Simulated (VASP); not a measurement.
HgTe (zinc blende) relaxed at rising pressure, in one space group throughout; other phases were not tried. The pressures are those reached. All values below come from PBE GGA, VASP's PBE PAW potentials (set 64) (plane waves; VASP).

```csv
P (GPa),V (Å³/atom),k-mesh
0.00,36.823,10×10×10
4.97,33.006,10×10×10
9.90,30.726,10×10×10
20.09,27.758,10×10×10
30.08,25.868,11×11×11
```

A change of mesh leaves a small step in the series.

**Question.** Fit an equation of state and predict the volume at 45.04 GPa.

**Answer.** Least squares on the third-order Birch-Murnaghan form, P = (3B0/2)(y⁷ − y⁵)[1 + (3/4)(B′ − 4)(y² − 1)] with y = (V0/V)^(1/3), gives V0 = 36.816 Å³/atom, B0 = 35 GPa and B′ = 5.1, and so 23.916 Å³/atom. The run, on a coarser 8×8×8 mesh and with a different smearing from the rows above, gave 23.903 Å³/atom, -0.1 % from the fit.

Pressures at which the relaxation failed are left out.

The compound is HgTe in the zinc blende structure.
